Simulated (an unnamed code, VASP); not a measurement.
CuW in VASP and in the unnamed code

```xyz
2
Lattice="3.0363 0.0000 0.0000 0.0000 3.0363 0.0000 0.0000 0.0000 3.0363" Properties=species:S:1:pos:R:3 pbc="T T T"
W     0.0000    0.0000    0.0000
Cu    1.5182    1.5182    1.5182
```

The cell was built by a generator and needn't be a form met in nature.

Alike in both runs: functional PBE; k mesh 6 × 6 × 6; no spin polarisation.

The unnamed code relaxed the structure, and its values are those at the end. VASP's run is a single point on that final structure, the one shown.

```csv
,VASP,unnamed code
version,VASP 6.6.1,unnamed code
potentials or method,"VASP PAW PBE potentials, release 64 (W_sv, Cu)",PAW plane waves
plane-wave cutoff (eV),520,420
occupations,"methfessel-paxton of order 1, width 0.025 eV","cold, width 0.025 eV"
valence electrons in the cell,25,33
```

|  | VASP | unnamed code | unnamed code less VASP |
| --- | --- | --- | --- |
| gap on the k mesh at the Fermi level (eV) | none | none | - |
| pressure (GPa) | 0.5 | 0.0 | -0.49 |

A gap of «none» marks a metal or a gap that the smearing closes. The two sets of potentials don't hold the same shells in valence.

The runs have no spin-orbit coupling, so splittings on W are missing.
